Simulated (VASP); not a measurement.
VASP runs on Rb₂HgF₄ (space group I4/mmm) share one base input (LDA (Ceperley-Alder, Perdew-Zunger), plane waves, VASP's LDA PAW potentials (set 64)) and change the settings named in each case.

### POSCAR
```
Rb2HgF4
1
   -2.3447650000     2.3447650000     7.0427830000
    2.3447650000    -2.3447650000     7.0427830000
    2.3447650000     2.3447650000    -7.0427830000
Rb Hg F
2 1 4
Direct
  0.3591400000   0.3591400000   0.0000000000
  0.6408600000   0.6408600000   0.0000000000
  0.0000000000   0.0000000000   0.0000000000
  0.1638400000   0.1638400000   0.0000000000
  0.8361600000   0.8361600000   0.0000000000
  0.0000000000   0.5000000000   0.5000000000
  0.5000000000   0.0000000000   0.5000000000
```

### INCAR
```
! general
SYSTEM =Rb2HgF4
PREC   =Accurate
ENCUT  =400
LREAL  =.FALSE.
LASPH  =.TRUE.

! electronic loop
EDIFF  =1E-6
NELM   =100
ALGO   =Normal
LMAXMIX=6

! smearing
ISMEAR =-1
SIGMA  =0.01

! ions
ISIF   =2

! output
LWAVE  =.FALSE.
LCHARG =.FALSE.
```

**KPOINTS**
```
Automatic mesh
0
Gamma
5 5 5
0 0 0
```

POTCAR, in this order: Rb_sv Hg F (LDA.64 set). Program: vasp_std.

```csv
change,E(σ→0) (eV/atom),pressure (GPa),gap on the mesh (eV)
base run,-3.9210,-9.91,1.93
"GGA = PS, POTCAR Rb_sv Hg F (PBE.64 set)",[?],[?],[?]
"GGA_COMPAT = .FALSE., LNONCOLLINEAR = .TRUE., LSORBIT = .TRUE., MAGMOM = 0.0 0.0 0.0 0.0 0.0 0.0 0.0 0.0 0.0 0.0 0.0 0.0 0.0 0.0 0.0 0.0 0.0 0.0 0.0 0.0 0.0, program vasp_ncl",-3.9620,-9.97,1.82
KPOINTS 7×7×7 Γ-centred mesh,-3.9211,-9.90,1.82
```

Task: Fill in the missing entries.

Result: 
- GGA = PS, POTCAR Rb_sv Hg F (PBE.64 set), E(σ→0) (eV/atom): -3.6507
- GGA = PS, POTCAR Rb_sv Hg F (PBE.64 set), pressure (GPa): -7.57
- GGA = PS, POTCAR Rb_sv Hg F (PBE.64 set), gap on the mesh (eV): 1.99

Energies of different potentials or functionals have different zeros. At this cut-off the stress carries a Pulay error, which pulls relaxed volumes low.

The structure comes from a computed database's Rb2HgF4 entry; how it stands against other phases isn't given here. The cell was not relaxed at this level, and it may have been scaled.
